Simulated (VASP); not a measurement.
# MoWSe3S (an interface model) in VASP: a series of runs

Runs on MoWSe3S (an interface model). Level: PBEsol+D4. Tasks: single point, relaxation of the atoms.

All numbers are computed with VASP 6.6.1; they aren't measurements. Logs are shortened: lines on timing, memory, paths and dates and some standing lists are left out, and cuts for length are marked.

### 1 The crystal as given

The cell holds a interface, 6 atoms: a = 3.218 Å, b = 3.218 Å, c = 24.760 Å, α = 90.00°, β = 90.00°, γ = 120.00°.

The cell was built by a generator and needn't be a form met in nature.

### 2 Single point, PBEsol+D4

INCAR

```
SYSTEM = MoWSe3S
PREC = Accurate ; ENCUT = 520
EDIFF = 1E-6 ; ISMEAR = 0
SIGMA = 0.04 ; LREAL = .False.
LASPH = .True. ; NELM = 100
ALGO = Fast ; ISIF = 2
LWAVE = .False. ; LCHARG = .False.
LDIPOL = .True. ; IDIPOL = 3
DIPOL = 0.5 0.5 0.501 ; GGA = PS
IVDW = 13 ; NBANDS = 35
```

KPOINTS

```
regular mesh
0
Gamma
  12 12 1
  0 0 0
```

POSCAR

```
MoWSe3S
1.0
    3.2176710955      0.0000000000      0.0000000000
   -1.6088355478      2.7865849097      0.0000000000
    0.0000000000      0.0000000000     24.7600000000
Se W S Mo
3 1 1 1
Direct
    0.6666666667      0.3333333333      0.3087596033
    0.6666666667      0.3333333333      0.4453220246
    0.3333333333      0.6666666667      0.6911424796
    0.3333333333      0.6666666667      0.3770064470
    0.3333333333      0.6666666667      0.5616743389
    0.6666666667      0.3333333333      0.6229610194
```

Potentials or basis: VASP PAW PBE potentials, release 64 (Se, W_sv, S, Mo_sv).

On the command line:

```console
cat potpaw_PBE.64/Se/POTCAR potpaw_PBE.64/W_sv/POTCAR potpaw_PBE.64/S/POTCAR potpaw_PBE.64/Mo_sv/POTCAR > POTCAR
mpirun -np 1 vasp_std > vasp.out
```

OUTCAR:

```text
SYSTEM = MoWSe3S
   PREC = Accurate
   ENCUT = 520
   EDIFF = 1E-6
   ISMEAR = 0
   LREAL = .False.
   LASPH = .True.
   NELM = 100
   ISIF = 2
   GGA = PS
   IVDW = 13

 ion  position               nearest neighbor table
   1  0.667  0.333  0.309-   4 2.51   4 2.51   4 2.51
   2  0.667  0.333  0.445-   4 2.51   4 2.51   4 2.51
   3  0.333  0.667  0.691-   6 2.51   6 2.51   6 2.51
   4  0.333  0.667  0.377-   1 2.51   1 2.51   1 2.51   2 2.51   2 2.51   2 2.51
   5  0.333  0.667  0.562-   6 2.40   6 2.40   6 2.40
   6  0.667  0.333  0.623-   5 2.40   5 2.40   5 2.40   3 2.51   3 2.51   3 2.51

  LATTYP: Found a hexagonal cell.
 ALAT       =     3.2176710955
 C/A-ratio  =     7.6950065016

  Lattice vectors:

 A1 = (   3.2176710955,   0.0000000000,   0.0000000000)
 A2 = (  -1.6088355478,   2.7865849097,   0.0000000000)
 A3 = (   0.0000000000,   0.0000000000,  24.7600000000)

Analysis of symmetry for initial positions (statically):
=====================================================================
 Subroutine PRICEL returns:
 Original cell was already a primitive cell.

 Routine SETGRP: Setting up the symmetry group for a
 hexagonal supercell.

 Subroutine GETGRP returns: Found  6 space group operations
 (whereof  6 operations were pure point group operations)
 out of a pool of 24 trial point group operations.

The static configuration has the point symmetry C_3v.

Analysis of symmetry for dynamics (positions and initial velocities):
=====================================================================
 Subroutine PRICEL returns:
 Original cell was already a primitive cell.

 Routine SETGRP: Setting up the symmetry group for a
 hexagonal supercell.

 Subroutine GETGRP returns: Found  6 space group operations
 (whereof  6 operations were pure point group operations)
 out of a pool of 24 trial point group operations.

The dynamic configuration has the point symmetry C_3v.

 Subroutine INISYM returns: Found  6 space group operations
 (whereof  6 operations are pure point group operations),
 and found     1 'primitive' translations

----------------------------------------------------------------------------------------

                                     Primitive cell

  volume of cell :     222.0059

  direct lattice vectors                    reciprocal lattice vectors
     3.217671096  0.000000000  0.000000000     0.310783784  0.179431102  0.000000000
    -1.608835548  2.786584910  0.000000000     0.000000000  0.358862203  0.000000000
     0.000000000  0.000000000 24.760000000     0.000000000  0.000000000  0.040387722

  length of vectors
     3.217671096  3.217671096 24.760000000     0.358862203  0.358862203  0.040387722

  position of ions in fractional coordinates (direct lattice)
     0.666666667  0.333333333  0.308759603
     0.666666667  0.333333333  0.445322025
     0.333333333  0.666666667  0.691142480
     0.333333333  0.666666667  0.377006447
     0.333333333  0.666666667  0.561674339
     0.666666667  0.333333333  0.622961019

  ion indices of the primitive-cell ions
   primitive index   ion index
                 1           1
                 2           2
                 3           3
                 4           4
                 5           5
                 6           6

----------------------------------------------------------------------------------------

 KPOINTS: regular mesh

Automatic generation of k-mesh.
 Grid dimensions read from file:
 generate k-points for:   12   12    1

 Generating k-lattice:

  Cartesian coordinates                     Fractional coordinates (reciprocal lattice)
     0.025898649  0.014952592  0.000000000     0.083333333  0.000000000  0.000000000
     0.000000000  0.029905184  0.000000000     0.000000000  0.083333333  0.000000000
     0.000000000  0.000000000  0.040387722     0.000000000  0.000000000  1.000000000

  Length of vectors
     0.029905184  0.029905184  0.040387722

  Shift w.r.t. Gamma in fractional coordinates (k-lattice)
     0.000000000  0.000000000  0.000000000

 Subroutine IBZKPT returns following result:
 ===========================================

 Found     19 irreducible k-points:

 Following reciprocal coordinates:
            Coordinates               Weight
  0.000000  0.000000  0.000000      1.000000
  0.083333 -0.000000  0.000000      6.000000
  0.166667 -0.000000  0.000000      6.000000
  0.250000  0.000000  0.000000      6.000000
  0.333333 -0.000000  0.000000      6.000000
  0.416667 -0.000000  0.000000      6.000000
[... 11 lines left out ...]
  0.333333  0.250000  0.000000     12.000000
  0.333333  0.333333  0.000000      2.000000
   k-points           NKPTS =     19   k-points in BZ     NKDIM =     19   number of bands    NBANDS=     35
   number of dos      NEDOS =    301   number of ions     NIONS =      6
   total plane-waves  NPLWV = 110592
   dimension x,y,z NGX =    24 NGY =   24 NGZ =  192
   dimension x,y,z NGXF=    48 NGYF=   48 NGZF=  384
   ions per type =               3   1   1   1
   NGX,Y,Z   is equivalent  to a cutoff of  12.40, 12.40, 12.89 a.u.
   NGXF,Y,Z  is equivalent  to a cutoff of  24.80, 24.80, 25.78 a.u.
 SYSTEM =  MoWSe3S
   PREC   = accura    normal or accurate (medium, high low for compatibility)
   ISTART =      0    job   : 0-new  1-cont  2-samecut
   ICHARG =      2    charge: 1-file 2-atom 10-const
   ISPIN  =      1    spin polarized calculation?
   LNONCOLLINEAR =      F non collinear calculations
   LSORBIT =      F    spin-orbit coupling
   LASPH  =      T    aspherical Exc in radial PAW
   ENCUT  =  520.0 eV  38.22 Ry    6.18 a.u.   5.98  5.98 46.04*2*pi/ulx,y,z
   NELM   =    100;   NELMIN=  2; NELMDL= -5     # of ELM steps
   EDIFF  = 0.1E-05   stopping-criterion for ELM
   LREAL  =      F    real-space projection
   EDIFFG = 0.1E-04   stopping-criterion for IOM
   NSW    =      0    number of steps for IOM
   IBRION =     -1    ionic relax: 0-MD 1-quasi-New 2-CG
   NFREE  =      0    steps in history (QN), initial steepest desc. (CG)
   ISIF   =      2    stress and relaxation
   ISYM   =      2    0-nonsym 1-usesym 2-fastsym
   POTIM  = 0.5000    time-step for ionic-motion
   TEBEG  =    0.0;   TEEND  =   0.0 temperature during run
   PSTRESS=    0.0 pullay stress
   NELECT =      52.0000    total number of electrons
   NUPDOWN=      -1.0000    fix difference up-down
   EMIN   =  10.00;   EMAX   =-10.00  energy-range for DOS
   EFERMI =   0.00;   METHOD = LEGACY
   ISMEAR =     0;   SIGMA  =   0.04  broadening in eV -4-tet -1-fermi 0-gaus
   EFERMI_NEDOS =   21; number of points for ismear=-14 and -15
   IALGO  =     68    algorithm
   IMIX   =      4    mixing-type and parameters
     AMIX     =   0.40;   BMIX     =  1.00
     AMIX_MAG =   1.60;   BMIX_MAG =  1.00
  volume/ion in A,a.u.               =      37.00       249.69
  Fermi-wavevector in a.u.,A,eV,Ry     =   1.009147  1.907011 13.855869  1.018378
  Thomas-Fermi vector in A             =   2.142057
   LORBIT       =      0    0 simple, 1 ext, 2 COOP (PROOUT), +10 PAW based schemes
   GGA     = PS    functional components
   LHFCALC =     F    Hartree Fock is set to
   AEXX    =    0.0000 exact exchange contribution
   IVDW    =    13    specifies the selected vdW correction
   LEPSILON=     F    determine dielectric tensor
   LRPA    =     F    only Hartree local field effects (RPA)
 non-spin polarized calculation
 RMM-DIIS sequential band-by-band and
 Gauss-broadening in eV      SIGMA  =   0.04
  energy-cutoff  :      520.00
  volume of cell :      222.01
 maximum number of plane-waves:      6042
 NGX is ok and might be reduce to    24
   NGX = 11   NGY = 11   NGZ = 93

 number of electron      52.0000004 magnetization

 dipolmoment           0.000000      0.000000     -0.026574 electrons x Angstroem

 Free energy of the ion-electron system (eV)
  ---------------------------------------------------
  ext. energy  EPLUGINS =         0.00000000
  ---------------------------------------------------
  free energy    TOTEN  =       -45.70718236 eV

  energy without entropy =      -45.70718236  energy(sigma->0) =      -45.70718236

 E-fermi :   1.5853     XC(G=0):  -6.0711

 val. band max:        1.2332344856   @ k =   0.0000   0.0000   0.0000
 cond. band min:       2.0021063061   @ k =   0.3333   0.3333   0.0000
 fundamental gap:      0.7688718205
 Fermi energy:         1.5853017565

 k-point     1 :       0.0000    0.0000    0.0000
  band No.  band energies     occupation
      1     -72.7189      2.00000
      2     -60.3047      2.00000
      3     -37.0255      2.00000
      4     -36.8188      2.00000
      5     -36.8188      2.00000
      6     -34.5113      2.00000
[... 27 lines left out ...]
     34       4.5286      0.00000
     35       5.8719      0.00000

 k-point     2 :       0.0833   -0.0000    0.0000
  band No.  band energies     occupation
      1     -72.7179      2.00000
      2     -60.3025      2.00000
      3     -37.0216      2.00000
      4     -36.8391      2.00000
      5     -36.8235      2.00000
      6     -34.5065      2.00000
[... 27 lines left out ...]
     34       4.5590      0.00000
     35       5.7946      0.00000

 k-point     3 :       0.1667   -0.0000    0.0000
  band No.  band energies     occupation
      1     -72.7153      2.00000
      2     -60.2964      2.00000
      3     -37.0109      2.00000
      4     -36.8943      2.00000
      5     -36.8364      2.00000
      6     -34.4936      2.00000
[... 27 lines left out ...]
     34       4.9728      0.00000
     35       5.9480      0.00000
[... 533 lines left out ...]
 k-point    18 :       0.3333    0.2500    0.0000
  band No.  band energies     occupation
      1     -72.7032      2.00000
      2     -60.2684      2.00000
      3     -37.0635      2.00000
      4     -36.9748      2.00000
      5     -36.9617      2.00000
      6     -34.5711      2.00000
[... 27 lines left out ...]
     34       6.1979      0.00000
     35       6.9598      0.00000

 k-point    19 :       0.3333    0.3333    0.0000
  band No.  band energies     occupation
      1     -72.7027      2.00000
      2     -60.2673      2.00000
      3     -37.0398      2.00000
      4     -37.0110      2.00000
      5     -36.9598      2.00000
      6     -34.5463      2.00000
[... 27 lines left out ...]
     34       6.4266      0.00000
     35       7.1079      0.00000

------------------------ aborting loop because EDIFF is reached ----------------------------------------

 vacuum level on the upper side and lower side of the slab       (xc-potential included)        -0.404         0.119

  DFT-D4 for vdW energy calculation

  Edisp (eV):   -1.40942

  FORCE on cell =-STRESS in cart. coord.  units (eV):
  Direction    XX          YY          ZZ          XY          YZ          ZX
  --------------------------------------------------------------------------------------
  -------------------------------------------------------------------------------------
  Total       0.11954     0.11954     0.28197    -0.00000     0.00000     0.00000
  in kB       0.86267     0.86267     2.03489    -0.00000     0.00000     0.00000
  external pressure =        1.25 kB  Pullay stress =        0.00 kB

 VOLUME and BASIS-vectors are now :
 -----------------------------------------------------------------------------
  energy-cutoff  :      520.00
  volume of cell :      222.01
      direct lattice vectors                 reciprocal lattice vectors
     3.217671096  0.000000000  0.000000000     0.310783784  0.179431102  0.000000000
    -1.608835548  2.786584910  0.000000000     0.000000000  0.358862203  0.000000000
     0.000000000  0.000000000 24.760000000     0.000000000  0.000000000  0.040387722

 POSITION                                       TOTAL-FORCE (eV/Angst)
 -----------------------------------------------------------------------------------
      1.60884      0.92886      7.64489        -0.000000      0.000000     -0.065078
      1.60884      0.92886     11.02617        -0.000000      0.000000      0.058940
     -0.00000      1.85772     17.11269         0.000000     -0.000000      0.045795
     -0.00000      1.85772      9.33468        -0.000000      0.000000      0.000623
     -0.00000      1.85772     13.90706         0.000000     -0.000000      0.000119
      1.60884      0.92886     15.42451         0.000000     -0.000000     -0.040399
 -----------------------------------------------------------------------------------
    total drift:                                0.000000      0.000000      0.000428

  FREE ENERGIE OF THE ION-ELECTRON SYSTEM (eV)
  ---------------------------------------------------
  free  energy   TOTEN  =       -47.1166010021 eV

  energy  without entropy=      -47.1166010021  energy(sigma->0) =      -47.11660100

 vacuum level on the upper side and lower side of the slab         5.610         6.144
```

It took 2.3 min on 1 thread of Intel Xeon 6975P-C (Granite Rapids), shared host; peak memory 0.43 GiB.

What came out:

* Free energy: -47.1166 eV
* Largest force: 0.065 eV/Å
* Band gap on the k mesh: 0.77 eV, indirect (least direct gap 0.86 eV)
* Dispersion energy per atom: -0.235 eV

Forces in eV/Å, atoms in the order of the input:
```
Se   0.000  0.000 -0.065
Se   0.000  0.000  0.059
Se   0.000  0.000  0.046
W    0.000  0.000  0.001
S    0.000  0.000  0.000
Mo   0.000  0.000 -0.040
```

Levels at points of the mesh, in eV from the valence-band top:
```tsv
k point	band 22	band 23	band 24	band 25	band 26	band 27	band 28	band 29	band 30	band 31
(0.00, 0.00, 0.00)	-2.08	-1.11	-1.11	-1.01	0.00	2.01	2.01	2.42	2.42	3.13
(0.50, 0.00, 0.00)	-2.41	-1.61	-1.55	-1.16	-0.78	1.31	1.73	2.68	2.86	2.89
```

Caveat: the PAW data sets were made with another functional, which shifts forces and pressure a little; spin-orbit coupling is left out, which moves the levels of the heavy elements.

### 3 Relaxation of the atoms, PBEsol+D4

INCAR

```
SYSTEM = MoWSe3S
PREC = Accurate
ENCUT = 520
EDIFF = 1E-7
ISMEAR = 0
SIGMA = 0.04
LREAL = .FALSE.
LASPH = .TRUE.
NELM = 100
ALGO = Fast
ISIF = 2
LWAVE = .FALSE.
LCHARG = .FALSE.
LDIPOL = .TRUE.
IDIPOL = 3
DIPOL = 0.5 0.5 0.501
GGA = PS
IVDW = 13
IBRION = 2
NSW = 90
EDIFFG = -0.006
```

KPOINTS

```
regular mesh
0
G
  12 12 1
  0 0 0
```

POSCAR

```
MoWSe3S
1.0
    3.2176711138      0.0000000000      0.0000000000
   -1.6088355569      2.7865848939      0.0000000000
    0.0000000000      0.0000000000     24.7600000000
Se W S Mo
3 1 1 1
Selective dynamics
Direct
    0.6666670000      0.3333330000      0.3029079160  F F T
    0.6666670000      0.3333330000      0.4386106624  T T T
    0.3333330000      0.6666670000      0.6970920840  T T T
    0.3333330000      0.6666670000      0.3707592892  T T T
    0.3333330000      0.6666670000      0.5678513732  F F T
    0.6666670000      0.3333330000      0.6296445880  T T T
```

Potentials or basis: VASP PAW PBE potentials, release 64 (Se, W_sv, S, Mo_sv).

On the command line:

```console
cat potpaw_PBE.64/Se/POTCAR potpaw_PBE.64/W_sv/POTCAR potpaw_PBE.64/S/POTCAR potpaw_PBE.64/Mo_sv/POTCAR > POTCAR
mpirun -np 1 vasp_std > vasp.out
```

It took 24 min on 1 thread of Intel Xeon 6975P-C (Granite Rapids), shared host; peak memory 0.45 GiB.

Results (log left out):

```yaml
Free_energy: -47.1169 eV
Energy_gained_by_relaxing: 5.3 meV/atom
Ionic_steps: 23
Band_gap_on_the_k_mesh: 0.78 eV, indirect (least direct gap 0.86 eV)
Dispersion_energy_per_atom: -0.235 eV
```

The path:
| step | energy change (eV) | largest force (eV/Å) | pressure (GPa) |
| --- | --- | --- | --- |
| 1 | 0.0000 | 0.5360 | 0.35 |
| 2 | -0.0054 | 0.5009 | -0.18 |
| 3 | -0.0088 | 0.1722 | 0.01 |
| 4 | -0.0109 | 0.0522 | -0.28 |
| 5 | -0.0109 | 0.0618 | -0.29 |
| 6 | -0.0114 | 0.0581 | -0.29 |
| 7 | -0.0128 | 0.0591 | -0.27 |
| 8 | -0.0154 | 0.0825 | -0.25 |
| 9 | -0.0201 | 0.1372 | -0.18 |
| 10 | -0.0267 | 0.2463 | -0.05 |
| 11 | -0.0234 | 0.4519 | 0.27 |
| 12 | -0.0284 | 0.3124 | 0.04 |
| 13 | -0.0286 | 0.2998 | 0.04 |
| 14 | -0.0294 | 0.2626 | 0.05 |
| 15 | -0.0306 | 0.1882 | 0.05 |
| 16 | -0.0319 | 0.0604 | 0.07 |
| 17 | -0.0319 | 0.0438 | 0.07 |
| 18 | -0.0319 | 0.0466 | 0.07 |
| 19 | -0.0320 | 0.0408 | 0.06 |
| 20 | -0.0320 | 0.0250 | 0.04 |
| 21 | -0.0320 | 0.0185 | -0.01 |
| 22 | -0.0320 | 0.0165 | 0.00 |
| 23 | -0.0321 | 0.0048 | 0.00 |

Final structure:
```yaml
crystal:
  lattice:
    - [3.21767, 0.00000, 0.00000]
    - [-1.60884, 2.78658, 0.00000]
    - [0.00000, 0.00000, 24.76000]
  atoms:
    - { symbol: Se, position: [0.66667, 0.33333, 0.30839] }
    - { symbol: Se, position: [0.66667, 0.33333, 0.44524] }
    - { symbol: Se, position: [0.33333, 0.66667, 0.69145] }
    - { symbol: W, position: [0.33333, 0.66667, 0.37678] }
    - { symbol: S, position: [0.33333, 0.66667, 0.56187] }
    - { symbol: Mo, position: [0.66667, 0.33333, 0.62315] }
```

Levels at points of the mesh, in eV from the valence-band top:
| k point | band 24 | band 25 | band 26 | band 27 | band 28 | band 29 |
| --- | --- | --- | --- | --- | --- | --- |
| (0.00, 0.00, 0.00) | -1.08 | -1.01 | 0.00 | 2.03 | 2.03 | 2.42 |
| (0.50, 0.00, 0.00) | -1.54 | -1.14 | -0.76 | 1.33 | 1.74 | 2.70 |

Caveat: the PAW data sets were made with another functional, which shifts forces and pressure a little; spin-orbit coupling is left out, which moves the levels of the heavy elements. PBEsol gaps usually lie below the measured ones, often by a third to a half.
